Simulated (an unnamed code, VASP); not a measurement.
# Cross-check of ZnAg (Ag-Zn-Zn-Ag stack, (100) layers) between VASP and the unnamed code, part 2 of 2

Aim: how closely do two programs agree when they are given the same cell, functional and k mesh? Of the first pair: The structure shown is the start of the unnamed-code relaxation below; VASP solves that cell, so the two are compared at the walk's first step.

VASP 6.6.1 and the unnamed code.

So far. Step 3 (VASP: single point, PBEsol, start cell, pair 1): The run ends at a pressure of -0.96 GPa, with forces up to 0.27 eV/Å.

## 4. Comparison

Known differences besides the potentials themselves: the unnamed code cuts the interaction across the vacuum, VASP repeats the sheet with a dipole correction (LDIPOL); the data sets hold 62 valence electrons in the unnamed code (on its PAW soft_1 files) and 46 in VASP; the cutoff is 420 eV in the unnamed code and 400 eV in VASP; the unnamed code makes its cores anew for this functional, VASP keeps those of its PBE data sets. Total energies have different zeros and are not compared.

Forces (eV/Å; atoms numbered as in POSCAR):

| atom | unnamed code x, y, z | VASP x, y, z |
| --- | --- | --- |
| Ag1 | 0.000, 0.000, 0.280 | 0.000, 0.000, 0.268 |
| Ag2 | 0.000, 0.000, -0.280 | 0.000, 0.000, -0.268 |
| Zn3 | 0.000, 0.000, 0.269 | 0.000, 0.000, 0.262 |
| Zn4 | 0.000, 0.000, -0.269 | 0.000, 0.000, -0.262 |

The forces differ by 5.8 meV/Å r.m.s., which is 3.8 % of the r.m.s. force of 0.153 eV/Å (both taken over all components). Where the cell holds vacuum, a pressure given here is an average over it and none of the material.

## 5. The unnamed code: relaxation, PBEsol

This run makes the geometry at which the two programs are then compared.

The structure compared here is the end of the unnamed-code relaxation.

This is the run of step 2 again, met here at its other cell.

## 6. VASP: single point, PBEsol, relaxed cell, pair 2

The same cell, functional, mesh and smearing now go to VASP, with its own data sets.

Input file INCAR:

```
SYSTEM = ZnAg
PREC = Accurate
ENCUT = 400
EDIFF = 1E-06
NELM = 120
ISMEAR = 0
SIGMA = 0.1
LREAL = .FALSE.
ALGO = Normal
GGA = PS
NBANDS = 29
LASPH = .TRUE.
LORBIT = 11
LWAVE = .FALSE.
LCHARG = .FALSE.
ISIF = 2
LDIPOL = .TRUE.
IDIPOL = 3
DIPOL = 0.5 0.5 0.237
LVHAR = .TRUE.
GGA_COMPAT = .FALSE.
NELMDL = -8
KPAR = 2
```

Input file POSCAR:

```
ZnAg
1.0
    2.7713333807      0.0000000000      0.0000000000
    0.0000000000      2.7713333807      0.0000000000
    0.0000000000      0.0000000000     35.5773943932
Ag Zn
2 2
Direct
    0.0000000000      0.0000000000      0.1589142651
    0.5000000000      0.5000000000      0.3157888516
    0.5000000000      0.5000000000      0.2120328749
    0.0000000000      0.0000000000      0.2626702418
```

Input file KPOINTS:

```
Automatic mesh
0
Gamma
10 10 1
0 0 0
```

Potentials, in the order of the species: Ag and Zn (PBE family, release 64).

The run is started by

```sh
$ mpirun -np 2 vasp_std
```

Numbers of over 12 decimals in the logs are rounded to 6 here.

What it wrote:

```text
[banner, memory and clock lines left out]
running    2 mpi-ranks, on    1 nodes
[...]
[... a notice as in an earlier step ...]

 LDA part: xc-table for (Slater+PW92), standard interpolation
 POSCAR, INCAR and KPOINTS ok, starting setup
[...]
entering main loop
       N       E                     dE             d eps       ncg     rms          rms(c)
DAV:   1     0.258427289117E+03    0.25843E+03   -0.17868E+04  1290   0.116E+03
DAV:   2     0.432228419554E+01   -0.25411E+03   -0.24447E+03  1427   0.286E+02
DAV:   3    -0.970338781913E+01   -0.14026E+02   -0.13849E+02  1372   0.888E+01
DAV:   4    -0.987053461505E+01   -0.16715E+00   -0.16698E+00  1441   0.912E+00
[...]
DAV:  22    -0.892303954890E+01   -0.11522E-05   -0.18073E-08   804   0.111E-03    0.152E-04
DAV:  23    -0.892304083158E+01   -0.12827E-05   -0.25649E-08   785   0.600E-04    0.806E-05
DAV:  24    -0.892304125998E+01   -0.42840E-06   -0.11159E-08   794   0.340E-04
   1 F= -.89230413E+01 E0= -.89200605E+01  d E =-.596148E-02
```

From OUTCAR (step 6):

```text
  Total       -0.1423685     -0.1423685     -0.1126009      0.0000000      0.0000000      0.0000000
  in kB       -0.8347816     -0.8347816     -0.6602383      0.0000000      0.0000000      0.0000000
  external PRESSURE =      -0.7766005 kB  Pullay stress =       0.0000000 kB

 POSITION                                       TOTAL-FORCE (eV/Angst)
 -----------------------------------------------------------------------------------
      0.00000      0.00000      5.65376         0.000000      0.000000     -0.014501
      1.38567      1.38567     11.23494         0.000000      0.000000      0.014501
      1.38567      1.38567      7.54358        -0.000000     -0.000000     -0.015637
      0.00000      0.00000      9.34512         0.000000      0.000000      0.015637
 -----------------------------------------------------------------------------------
    total drift:                                0.000000      0.000000     -0.000626

  FREE ENERGIE OF THE ION-ELECTRON SYSTEM (eV)
  ---------------------------------------------------
  free  energy   TOTEN  =        -8.9230412600 eV

  energy  without entropy=       -8.9170797844  energy(sigma->0) =       -8.92006052

[... 1 part as in an earlier step ...]

[... 2 further parts left out ...]
[key lines of the parts left out:]
E-fermi :  -2.0169
```

The run ends at a pressure of -0.08 GPa, with forces up to 0.016 eV/Å.

## 7. Differences

What differs besides the data sets and the points named for the pairs above, as far as they apply: the data sets hold 62 valence electrons in the unnamed code (on its PAW soft_1 files) and 46 in VASP. Total energies have different zeros and are not compared.

The largest component of a force difference here is 15 meV/Å. Where the cell holds vacuum, a pressure given here is an average over it and none of the material.

## 8. The unnamed code: relaxation, PBEsol

The two programs are compared at the cell with which this relaxation starts, whose forces are those of its first step.

The structure compared here is the start of the unnamed-code relaxation; VASP solves that cell, so the two are compared at the walk's first step.

Input file input.yaml:

```yaml
crystal:
  lattice:
    - [2.7713333807, 0.0, 0.0]
    - [0.0, 2.7713333807, 0.0]
    - [0.0, 0.0, 35.5773943932]
  atoms:
    - { symbol: Ag, position: [0.0, 0.0, 0.1589142651] }
    - { symbol: Zn, position: [0.5, 0.5, 0.2120328749] }
    - { symbol: Zn, position: [0.0, 0.0, 0.2626702418] }
    - { symbol: Ag, position: [0.5, 0.5, 0.3157888516] }
  periodic: [true, true, false]
kpoints:
  mp_grid: { grid: [9, 9, 1] }
hamiltonian:
  xc: pbesol
  pseudopotentials: { kind: paw, paw: { folder: soft_1 }, xc_functional: pbe }
scf:
  occupations: { method: methfessel_paxton, width: 0.2 }
output:
  forces: true
  stress: true
  eigenvalues: true
relax:
  adjacent_minimum: "off"
  f_tol: 0.001
  max_steps: 60
  cell: { stress_2d_tol: 0.002 }
```

The run is started by

```sh
$ dft run input.yaml --threads 4 --pin off --max-ram 12288MiB --backend cpu --events-out ev --progress --plain --runs-dir out
```

What it wrote:

```text
[...]
Crystal: 4 atoms, lattice volume = 273.245 Å³
Basis set: ecut = 420 eV, 5459 PW (Γ), exchange–correlation on 40×40×480 points (8 copies of the dense FFT grid, shifted against one another)
Bands: 38, of which v1, the nominal top of the filled ones, is band 31 counted from 1 (30 counted from 0)
Symmetry: 16 space group operations
[...]
k-points: 15 of 81
[...]
° read free of the cell's end (the report's vacuum.weakly_bound_levels)
--- Relaxed structure (5 steps of the walk, 5 accepted, 1 SCFs on fresh bases) ---
[...]
cell:  # Å, volume = 272.2484 Å³
    - [2.766276, 0, 0.0]
    - [0, 2.766276, 0.0]
    - [0.0, 0.0, 35.5773943932]
  atoms:
    - { symbol: Ag, position: [0, 0, 0.158580] }
    - { symbol: Zn, position: [0.5, 0.5, 0.211723] }
    - { symbol: Zn, position: [0, 0, 0.262980] }
    - { symbol: Ag, position: [0.5, 0.5, 0.316123] }
[key lines of the parts left out:]
SCF converged after 9 iterations
Free energy (F): -21605.552102 eV
Fermi energy:    -4.480139 eV
P = ½ c Tr σ = 0.0003 N/m
```

It took 21 s on 4 threads of Arm Neoverse V2, shared host; peak memory 0.69 GiB.

## 9. VASP: single point, PBEsol, start cell, pair 3

The same cell, functional, mesh and smearing now go to VASP, with its own data sets.

Edit INCAR of step 6 so:

```diff
@@ -5,4 +5,4 @@
 NELM = 120
-ISMEAR = 0
-SIGMA = 0.1
+ISMEAR = 1
+SIGMA = 0.2
 LREAL = .FALSE.
```

Input file POSCAR:

```
ZnAg
1.0
    2.7713330000      0.0000000000      0.0000000000
    0.0000000000      2.7713330000      0.0000000000
    0.0000000000      0.0000000000     35.5773940000
Ag Zn
2 2
Direct
    0.0000000000      0.0000000000      0.1589142532
    0.5000001804      0.5000001804      0.3157888686
    0.5000001804      0.5000001804      0.2120328712
    0.0000000000      0.0000000000      0.2626702507
```

Input file KPOINTS:

```
Automatic mesh
0
Gamma
9 9 1
0 0 0
```

The run is started by

```sh
$ mpirun -np 2 vasp_std
```

What it wrote:

```text
[... set-up lines as in an earlier step ...]
 entering main loop
       N       E                     dE             d eps       ncg     rms          rms(c)
DAV:   1     0.255388794108E+03    0.25539E+03   -0.17822E+04   918   0.116E+03
DAV:   2     0.376404965414E+01   -0.25162E+03   -0.24413E+03  1025   0.288E+02
DAV:   3    -0.971754677941E+01   -0.13482E+02   -0.13298E+02  1019   0.884E+01
DAV:   4    -0.987015274796E+01   -0.15261E+00   -0.15245E+00   999   0.885E+00
[...]
DAV:  22    -0.891800384292E+01   -0.13295E-05   -0.20606E-08   570   0.717E-04    0.150E-04
DAV:  23    -0.891800597951E+01   -0.21366E-05   -0.67808E-08   588   0.819E-04    0.103E-04
DAV:  24    -0.891800627976E+01   -0.30025E-06   -0.69211E-09   570   0.573E-04
   1 F= -.89180063E+01 E0= -.89194335E+01  d E =0.428159E-02
```

OUTCAR, selected parts (step 9):

```text
  Total       -0.2679567     -0.2679567      0.0103343      0.0000000      0.0000000      0.0000000
  in kB       -1.5711719     -1.5711719      0.0605954      0.0000000      0.0000000      0.0000000
  external PRESSURE =      -1.0272495 kB  Pullay stress =       0.0000000 kB

 POSITION                                       TOTAL-FORCE (eV/Angst)
 -----------------------------------------------------------------------------------
      0.00000      0.00000      5.65375         0.000000      0.000000     -0.011625
      1.38567      1.38567     11.23494         0.000000     -0.000000      0.011625
      1.38567      1.38567      7.54358         0.000000      0.000000     -0.093251
      0.00000      0.00000      9.34512         0.000000      0.000000      0.093251
 -----------------------------------------------------------------------------------
    total drift:                               -0.000188     -0.000188     -0.000425

  FREE ENERGIE OF THE ION-ELECTRON SYSTEM (eV)
  ---------------------------------------------------
  free  energy   TOTEN  =        -8.9180062798 eV

  energy  without entropy=       -8.9222878681  energy(sigma->0) =       -8.91943348

[... 3 further parts left out ...]
[key lines of the parts left out:]
E-fermi :  -2.0519
```

The run ends at a pressure of -0.10 GPa, with forces up to 0.093 eV/Å.

## 10. Comparison

What differs besides the data sets and the points named for the pairs above, as far as they apply: the data sets hold 62 valence electrons in the unnamed code (on its PAW soft_1 files) and 46 in VASP. Total energies have different zeros and are not compared.

Forces (eV/Å; atoms numbered as in POSCAR):

| atom | unnamed code x, y, z | VASP x, y, z |
| --- | --- | --- |
| Ag1 | 0.000, 0.000, 0.003 | 0.000, 0.000, -0.012 |
| Ag2 | 0.000, 0.000, -0.003 | 0.000, 0.000, 0.012 |
| Zn3 | 0.000, 0.000, -0.078 | 0.000, 0.000, -0.093 |
| Zn4 | 0.000, 0.000, 0.078 | 0.000, 0.000, 0.093 |

The forces differ by 8.7 meV/Å r.m.s., which is 22.6 % of the r.m.s. force of 0.038 eV/Å (both taken over all components). Where the cell holds vacuum, a pressure given here is an average over it and none of the material.

## 11. Summary of results

* r.m.s. force difference (single point, PBEsol, start cell, pair 1): 5.8 meV/Å
* r.m.s. force difference (single point, PBEsol, relaxed cell, pair 2): 8.5 meV/Å
* r.m.s. force difference (single point, PBEsol, start cell, pair 3): 8.7 meV/Å

What this shows: The r.m.s. force difference is 8.7 meV/Å (single point, PBEsol, start cell, pair 3), within the 12 meV/Å picked in this series as the mark of a large difference. The data sets hold unlike numbers of valence electrons (62 in the unnamed code and 46 in VASP), so part of the differences may come from the potentials. 1 further pair of this series is not shown here. How closely two codes agree says nothing of how well the functional describes the real material.

[Lines on the potential files, build, host, timing and source positions are cut from VASP's logs without a mark.]

[Logs are printed without paths, hosts, clocks, repeated set-up lines and the standing remarks that a program may print on its own settings, such as how far it seeks lower states.]

[Hosts, paths, dates, database ids (printed as entryN), source tags and the programs' standing remarks are cut or masked in the printed files.]

[VASP runs that did not converge can be left out without a line of their own.]
